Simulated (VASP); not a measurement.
Computed with PBE GGA, VASP's PBE PAW potentials (set 64) (plane waves; VASP).

A VASP calculation is set up with these files.

### INCAR
```
SYSTEM = Nb2C
PREC = Accurate; ENCUT = 400; LREAL = .FALSE.
LASPH = .TRUE.
EDIFF = 1E-6; NELM = 100; ALGO = Normal
LMAXMIX = 4
ISMEAR = -1; SIGMA = 0.1
GGA = PE
ISIF = 2
LWAVE = .FALSE.; LCHARG = .FALSE.
```

### POSCAR
```
Nb2C
3.039370
  1.0000000000   0.0000000000   0.0000000000
 -0.5000000000   0.8660251960   0.0000000000
  0.0000000000   0.0000000000   5.4192760342
C Nb
1 2
Cart
  0.0000000000   0.0000000000   2.7096380171
 -0.0000005000   0.5773504193   3.1161650088
  0.5000005000   0.2886747767   2.3031110254
```

### KPOINTS
```
Automatic mesh
0
Gamma
12 12 1
0 0 0
```

POTCAR, in this order: C Nb_sv (PBE.64 set). Program: vasp_std.

Task: What will the output report for the number of irreducible k-points (NKPTS), largest plane-wave count, number of space-group operations, FFT grid (NGX, NGY, NGZ)?

Result: 
number of irreducible k-points (NKPTS): 19
largest plane-wave count: 2427
number of space-group operations: 12
FFT grid (NGX, NGY, NGZ): 20 × 20 × 108

The cell is a sheet with vacuum, built from a generated structure.
